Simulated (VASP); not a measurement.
# SmS (Pm-3m) in VASP: a series of runs

Runs on SmS. Level: LDA+U. Tasks: single point.

All numbers are computed with VASP 6.6.1; they aren't measurements. Logs are shortened: lines on timing, memory, paths and dates and some standing lists are left out, and cuts for length are marked.

## (1) The cell of the first run

The structure is cubic, space group Pm-3m (No. 221). The conventional cell has a = 3.619 Å, b = 3.619 Å, c = 3.619 Å, α = 90.00°, β = 90.00°, γ = 90.00°. Sm (site symmetry m-3m) has 8 S at 3.13 Å and 6 Sm at 3.62 Å within 4.1 Å. Within 4.1 Å of S (site symmetry m-3m) lie 8 Sm at 3.13 Å and 6 S at 3.62 Å.

## (2) Single point, LDA+U, collinear spin

Input file INCAR:

```
SYSTEM = SmS
PREC = Accurate
ENCUT = 600
EDIFF = 1E-6
ISMEAR = 0
SIGMA = 0.05
LREAL = .FALSE.
LASPH = .TRUE.
NELM = 200
ALGO = Normal
ISIF = 2
LWAVE = .FALSE.
LCHARG = .FALSE.
ISPIN = 2
MAGMOM = 6.21 -0.24
LORBIT = 11
NUPDOWN = 5.4
LMAXMIX = 6
LDAU = .TRUE.
LDAUTYPE = 2
LDAUL = 3 -1
LDAUU = 6 0
LDAUJ = 0 0
LDAUPRINT = 1
GGA = CA
NBANDS = 22
GGA_COMPAT = .FALSE.
```

Input file KPOINTS:

```
regular mesh
0
G
  5 5 5
  0 0 0
```

Input file POSCAR:

```
SmS
1.0
    3.6191093100      0.0000000000      0.0000000000
    0.0000000000      3.6191093100      0.0000000000
    0.0000000000      0.0000000000      3.6191093100
Sm S
1 1
Direct
    0.0000000000      0.0000000000      0.0000000000
    0.5000000000      0.5000000000      0.5000000000
```

Potentials or basis: VASP PAW PBE potentials, release 64 (Sm, S).

Launch:

```
cat potpaw_PBE.64/Sm/POTCAR potpaw_PBE.64/S/POTCAR > POTCAR
mpirun -np 1 vasp_std > vasp.out
```

OUTCAR:

```text
SYSTEM = SmS
   PREC = Accurate
   ENCUT = 600
   EDIFF = 1E-6
   ISMEAR = 0
   LREAL = .FALSE.
   LASPH = .TRUE.
   NELM = 200
   ISIF = 2
   ISPIN = 2
   LORBIT = 11
   NUPDOWN = 5.4
   GGA = CA

 ion  position               nearest neighbor table
   1  0.000  0.000  0.000-   2 3.13   2 3.13   2 3.13   2 3.13   2 3.13   2 3.13   2 3.13   2 3.13

   2  0.500  0.500  0.500-   1 3.13   1 3.13   1 3.13   1 3.13   1 3.13   1 3.13   1 3.13   1 3.13

  LATTYP: Found a simple cubic cell.
 ALAT       =     3.6191093100

  Lattice vectors:

 A1 = (   3.6191093100,   0.0000000000,   0.0000000000)
 A2 = (   0.0000000000,   3.6191093100,   0.0000000000)
 A3 = (   0.0000000000,   0.0000000000,   3.6191093100)

Analysis of symmetry for initial positions (statically):
=====================================================================
 Subroutine PRICEL returns:
 Original cell was already a primitive cell.

 Routine SETGRP: Setting up the symmetry group for a
 simple cubic supercell.

 Subroutine GETGRP returns: Found 48 space group operations
 (whereof 48 operations were pure point group operations)
 out of a pool of 48 trial point group operations.

The static configuration has the point symmetry O_h .

Analysis of symmetry for dynamics (positions and initial velocities):
=====================================================================
 Subroutine PRICEL returns:
 Original cell was already a primitive cell.

 Routine SETGRP: Setting up the symmetry group for a
 simple cubic supercell.

 Subroutine GETGRP returns: Found 48 space group operations
 (whereof 48 operations were pure point group operations)
 out of a pool of 48 trial point group operations.

The dynamic configuration has the point symmetry O_h .

Analysis of structural, dynamic, and magnetic symmetry:
=====================================================================
 Subroutine PRICEL returns:
 Original cell was already a primitive cell.

[... 171 lines left out ...]
  o =  0.8983  v =  0.7906  0.0000  0.6124  0.0037  0.0013  0.0000 -0.0017  0.0000  0.0000  0.0000  0.0000  0.0000  0.0000  0.0000      0.0000  0.0000  0.0000  0.0000  0.0000  0.0000  0.0000  0.0000  0.0000  0.0000  0.0000  0.0000  0.0000  0.0000
  o =  0.9790  v =  0.0014 -0.0000 -0.0018  0.0000  0.1757 -0.9750  0.1361  0.0000  0.0000  0.0000  0.0000  0.0000  0.0000  0.0000      0.0000  0.0000  0.0000  0.0000  0.0000  0.0000  0.0000  0.0000  0.0000  0.0000  0.0000  0.0000  0.0000  0.0000
  o =  0.9790  v = -0.0018  0.0000  0.0023 -0.0000 -0.7708 -0.2223 -0.5971  0.0000  0.0000  0.0000  0.0000  0.0000  0.0000  0.0000      0.0000  0.0000  0.0000  0.0000  0.0000  0.0000  0.0000  0.0000  0.0000  0.0000  0.0000  0.0000  0.0000  0.0000
  o =  0.9790  v = -0.6124  0.0000  0.7906  0.0000  0.0027 -0.0016  0.0021  0.0000  0.0000  0.0000  0.0000  0.0000  0.0000  0.0000      0.0000  0.0000  0.0000  0.0000  0.0000  0.0000  0.0000  0.0000  0.0000  0.0000  0.0000  0.0000  0.0000  0.0000

 number of electron      22.0000008 magnetization       5.4000080

 Free energy of the ion-electron system (eV)
  ---------------------------------------------------
  ext. energy  EPLUGINS =         0.00000000
  ---------------------------------------------------
  free energy    TOTEN  =       -16.39308755 eV

  energy without entropy =      -16.38892768  energy(sigma->0) =      -16.39100762

 E-fermi :   5.6959     XC(G=0): -10.6420

 val. band max:        5.6344438316   @ k =   0.2000   0.2000   0.0000
 cond. band min:       3.3815652415   @ k =   0.2000   0.2000   0.0000
 fundamental gap:     -2.2528785901
 Fermi energy:         3.1845341637

 spin component 1

 k-point     1 :       0.0000    0.0000    0.0000
  band No.  band energies     occupation
      1     -34.7385      1.00000
      2     -14.3333      1.00000
      3     -14.3333      1.00000
      4     -14.3333      1.00000
      5      -8.5536      1.00000
      6       2.2844      1.00000
[... 239 lines left out ...]
     21      11.1937      0.00000
     22      12.9872      0.00000
 Fermi energy:         5.6958943220

 spin component 2

 k-point     1 :       0.0000    0.0000    0.0000
  band No.  band energies     occupation
      1     -32.4402      1.00000
      2     -12.6284      1.00000
      3     -12.6284      1.00000
      4     -12.6284      1.00000
      5      -8.6302      1.00000
      6       2.8372      1.00000
[... 239 lines left out ...]
     21      12.4062      0.00000
     22      13.7504      0.00000

------------------------ aborting loop because EDIFF is reached ----------------------------------------

  FORCE on cell =-STRESS in cart. coord.  units (eV):
  Direction    XX          YY          ZZ          XY          YZ          ZX
  --------------------------------------------------------------------------------------
  -------------------------------------------------------------------------------------
  Total       -1.9960829     -1.9960829     -1.9960829     -0.0000000      0.0000000      0.0000000
  in kB      -67.4658576    -67.4658576    -67.4658576     -0.0000000      0.0000000      0.0000000
  external PRESSURE =     -67.4658576 kB  Pullay stress =       0.0000000 kB

 VOLUME and BASIS-vectors are now :
 -----------------------------------------------------------------------------
  energy-cutoff  :      600.00
  volume of cell :       47.40
      direct lattice vectors                 reciprocal lattice vectors
     3.619109310  0.000000000  0.000000000     0.276311079  0.000000000  0.000000000
     0.000000000  3.619109310  0.000000000     0.000000000  0.276311079  0.000000000
     0.000000000  0.000000000  3.619109310     0.000000000  0.000000000  0.276311079

 POSITION                                       TOTAL-FORCE (eV/Angst)
 -----------------------------------------------------------------------------------
      0.00000      0.00000      0.00000         0.000000      0.000000      0.000000
      1.80955      1.80955      1.80955         0.000000      0.000000      0.000000
 -----------------------------------------------------------------------------------
    total drift:                                0.000000     -0.000000     -0.000000

  FREE ENERGIE OF THE ION-ELECTRON SYSTEM (eV)
  ---------------------------------------------------
  free  energy   TOTEN  =       -16.3930875515 eV

  energy  without entropy=      -16.3889276833  energy(sigma->0) =      -16.39100762

 total charge

# of ion       s       p       d       f       tot
--------------------------------------------------
    1        2.016   5.616   0.343   5.645  13.620
    2        1.313   2.363   0.000   0.000   3.676
--------------------------------------------------
tot          3.329   7.978   0.343   5.645  17.296

 magnetization (x)

# of ion       s       p       d       f       tot
--------------------------------------------------
    1       -0.015  -0.071  -0.065   5.621   5.469
    2       -0.004  -0.083   0.000   0.000  -0.086
--------------------------------------------------
tot         -0.019  -0.154  -0.065   5.621   5.383
```

OSZICAR:

```text
N       E                     dE             d eps       ncg     rms          rms(c)
DAV:   1     0.156558805340E+03    0.15656E+03   -0.87286E+03  1196   0.450E+03
DAV:   2     0.117587865629E+02   -0.14480E+03   -0.12664E+03  1196   0.413E+02
DAV:   3    -0.820709596783E+01   -0.19966E+02   -0.19491E+02  1382   0.112E+02
DAV:   4    -0.985747796371E+01   -0.16504E+01   -0.15952E+01  1620   0.238E+01
DAV:   5    -0.993963746468E+01   -0.82160E-01   -0.81783E-01  1508   0.633E+00    0.254E+01
DAV:   6    -0.163504984484E+02   -0.64109E+01   -0.17816E+01  1232   0.643E+01    0.217E+01
DAV:   7    -0.154744201273E+02    0.87608E+00   -0.12495E+01  1276   0.692E+01    0.139E+01
DAV:   8    -0.161174895739E+02   -0.64307E+00   -0.50141E-01  1446   0.136E+01    0.649E+00
DAV:   9    -0.163098149661E+02   -0.19233E+00   -0.58984E-02  1606   0.311E+00    0.392E+00
DAV:  10    -0.163834143296E+02   -0.73599E-01   -0.15859E-02  1636   0.297E+00    0.214E+00
DAV:  11    -0.163917690104E+02   -0.83547E-02   -0.89768E-03  1604   0.221E+00    0.152E+00
DAV:  12    -0.163926118118E+02   -0.84280E-03   -0.12821E-03  1670   0.352E-01    0.120E+00
DAV:  13    -0.163928920927E+02   -0.28028E-03   -0.64567E-04  1418   0.493E-01    0.438E-01
DAV:  14    -0.163930399775E+02   -0.14788E-03   -0.42514E-04  1658   0.336E-01    0.212E-01
DAV:  15    -0.163930811085E+02   -0.41131E-04   -0.77547E-05  1700   0.920E-02    0.327E-02
DAV:  16    -0.163930873214E+02   -0.62129E-05   -0.79896E-06  1442   0.475E-02    0.280E-02
DAV:  17    -0.163930875515E+02   -0.23005E-06   -0.19828E-06  1098   0.276E-02
   1 F= -.16393088E+02 E0= -.16391008E+02  d E =-.415987E-02  mag=     5.4000
```

It took 44 s on 1 thread of Intel Xeon 8481C, shared host; peak memory 0.18 GiB.

Results:

- Free energy: -16.3931 eV
- Pressure: -6.7 GPa
- Net moment: 5.40 μB per cell
- Site moments: Sm +5.47; S -0.09 μB
- Valence electrons inside the program's atomic spheres: Sm 13.62; S 3.68

Eigenvalues of the final occupation matrices:
```
    site  spin  trace                         eigenvalues
site 1 f     1   5.64  0.01 0.90 0.90 0.90 0.98 0.98 0.98
site 1 f     2   0.01  0.00 0.00 0.00 0.00 0.00 0.00 0.01
```

Caveat: the magnetic or orbital state may not be the lowest; the cell stands under tension; the PAW data sets were made with another functional, which shifts forces and pressure a little; spin-orbit coupling is left out, which moves the levels of the heavy elements; the total moment is fixed, so each spin has its own Fermi level and the state may be an excited one.

## (3) Single point, LDA+U, collinear spin

Input file INCAR:

```
SYSTEM = SmS
  PREC = Accurate
  ENCUT = 600
  EDIFF = 1E-6
  ISMEAR = 0
  SIGMA = 0.05
  LREAL = .FALSE.
  LASPH = .TRUE.
  NELM = 200
  ALGO = Normal
  ISIF = 2
  LWAVE = .FALSE.
  LCHARG = .FALSE.
  ISPIN = 2
  MAGMOM = 5.89 -0.05
  LORBIT = 11
  LMAXMIX = 6
  LDAU = .TRUE.
  LDAUTYPE = 2
  LDAUL = 3 -1
  LDAUU = 6 0
  LDAUJ = 0 0
  LDAUPRINT = 1
  GGA = CA
  NBANDS = 22
  GGA_COMPAT = .FALSE.
```

KPOINTS is that of step 2.

POSCAR is that of step 2.

Potentials or basis: VASP PAW PBE potentials, release 64 (Sm, S).

Launch:

```
cat potpaw_PBE.64/Sm/POTCAR potpaw_PBE.64/S/POTCAR > POTCAR
mpirun -np 1 vasp_std > vasp.out
```

Wall time 35 s (1 thread of Intel Xeon 8481C, shared host); peak memory 0.18 GiB.

It converged, with:

```yaml
Free_energy: -16.9480 eV
Pressure: -4.3 GPa
Band_gap_on_the_k_mesh: 0.06 eV
Net_moment: 6.00 μB per cell
Site_moments: Sm +5.76; S -0.05 μB
Valence_electrons_inside_the_program's_atomic_spheres: Sm 13.72; S 3.70
```

Levels at points of the mesh, in eV from the valence-band top:
Spin up:
```tsv
k point	band 12	band 13	band 14	band 15	band 16	band 17
(0.00, 0.00, 0.00)	0.00	0.00	0.00	0.06	0.06	2.26
```
Spin down:
```csv
k point,band 4,band 5,band 6,band 7,band 8,band 9,band 10,band 11,band 12,band 13
"(0.00, 0.00, 0.00)",-16.26,-12.61,-1.15,-1.15,-1.15,0.65,0.65,2.70,6.12,6.12
```

Eigenvalues of the final occupation matrices:
```csv
site,spin,trace,eigenvalues
site 1 f,1,5.81,0.01 0.96 0.96 0.96 0.97 0.97 0.97
site 1 f,2,0.01,0.00 0.00 0.00 0.00 0.00 0.00 0.01
```

Caveat: the magnetic or orbital state may not be the lowest; the cell stands under tension; the PAW data sets were made with another functional, which shifts forces and pressure a little; spin-orbit coupling is left out, which moves the levels of the heavy elements; an odd mesh through Γ misses points on the zone boundary, where band edges can lie.

## (4) Single point, LDA+U, collinear spin, zero start

Input file INCAR:

```
SYSTEM = SmS
PREC = Accurate ; ENCUT = 600
EDIFF = 1E-6 ; ISMEAR = 0
SIGMA = 0.05 ; LREAL = .False.
LASPH = .True. ; NELM = 200
ALGO = Normal ; ISIF = 2
LWAVE = .False. ; LCHARG = .False.
ISPIN = 2 ; MAGMOM = 0 0
LORBIT = 11 ; NUPDOWN = 0.0
LMAXMIX = 6 ; LDAU = .True.
LDAUTYPE = 2 ; LDAUL = 3 -1
LDAUU = 6 0 ; LDAUJ = 0 0
LDAUPRINT = 1 ; GGA = CA
NBANDS = 22 ; GGA_COMPAT = .False.
```

Input file KPOINTS:

```
regular mesh
0
Gamma
  5 5 5
  0 0 0
```

POSCAR is that of step 3.

Launch:

```
cat potpaw_PBE.64/Sm/POTCAR potpaw_PBE.64/S/POTCAR > POTCAR
mpirun -np 1 vasp_std > vasp.out
```

Run time: 54 s. Hardware: 1 thread of Intel Xeon 8481C, shared host; peak memory 0.18 GiB.

Results (log left out):

* Free energy: -10.2054 eV
* Pressure: -7.6 GPa
* Net moment: 0.00 μB per cell
* Valence electrons inside the program's atomic spheres: Sm 13.57; S 3.69

Eigenvalues of the final occupation matrices:
| site | spin | trace | eigenvalues |
| --- | --- | --- | --- |
| site 1 f | 1 | 2.84 | 0.00 0.00 0.00 0.01 0.94 0.94 0.94 |
| site 1 f | 2 | 2.84 | 0.00 0.00 0.00 0.01 0.94 0.94 0.94 |

Caveat: the magnetic or orbital state may not be the lowest; the cell stands under tension; the PAW data sets were made with another functional, which shifts forces and pressure a little; spin-orbit coupling is left out, which moves the levels of the heavy elements; the total moment is fixed, so each spin has its own Fermi level.

## (5) The runs side by side

| spin | fixed moment (μB) | pressure (GPa) | moment (μB) |
| --- | --- | --- | --- |
| collinear | 5.4 | -6.7 | 5.40 |
| collinear | - | -4.3 | 6.00 |
| collinear, zero start | 0.0 | -7.6 | 0.00 |

Alike in all rows: task single point; level LDA+U; potentials or basis VASP PAW PBE potentials, release 64 (Sm, S); Sm f U = 6.0 eV; cell as given; k mesh 5 × 5 × 5; cutoff (eV) 600; smearing gaussian 0.05 eV.

Caveats: the magnetic or orbital state may not be the lowest; the cell stands under tension; the PAW data sets were made with another functional, which shifts forces and pressure a little; spin-orbit coupling is left out, which moves the levels of the heavy elements; the total moment is fixed, so each spin has its own Fermi level and the state may be an excited one (at least some runs); an odd mesh through Γ misses points on the zone boundary, where band edges can lie (at least some runs); the total moment is fixed, so each spin has its own Fermi level (at least some runs).

Total energies depend on the potentials used, so only differences within one code and one set of settings carry meaning.
